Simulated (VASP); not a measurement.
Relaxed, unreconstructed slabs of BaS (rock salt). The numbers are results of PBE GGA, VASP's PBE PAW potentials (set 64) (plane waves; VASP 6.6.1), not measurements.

Slab and bulk use different k-meshes, so the surface energy is good to a few per cent at best.

Problem. Order the faces (110) [16 atoms], (100) [12 atoms] by surface energy, lowest first.

Solution. (100) [12 atoms] (0.31 J/m²), (110) [16 atoms] (0.66 J/m²)

Runs of the series that failed, ran out of time, didn't relax or are held back are left out, and each face is given by its thickest slab.

The cell is a thin slab with vacuum, built from BaS (rock salt).
